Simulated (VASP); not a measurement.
Energy against volume of TlCl (CsCl type). All values below come from vdW-DF2, VASP's PBE PAW potentials (set 64) (plane waves; VASP). Run with 520 eV cut-off, 7×7×7 Γ-centred mesh, Gaussian smearing of 0.050 eV, potentials Tl_d Cl.

```csv
V (Å³/atom),E (eV/atom)
29.431,-0.80517
30.371,-0.81336
31.310,-0.81647
32.249,-0.81530
```

### Question
Fit these four points and predict the energy of the run at 33.189 Å³/atom.

### Answer
A cubic in V^(−2/3), the third-order Birch-Murnaghan form, passes through the four points with V0 = 31.50 Å³/atom and B0 = 24 GPa, and gives -0.8105 eV/atom there. The run gave -0.8106 eV/atom, -0.1 meV/atom from the fit; all five points give B0 = 23 GPa.

The compound is TlCl in the CsCl type structure. It was relaxed first, which changed the volume by +11 %.
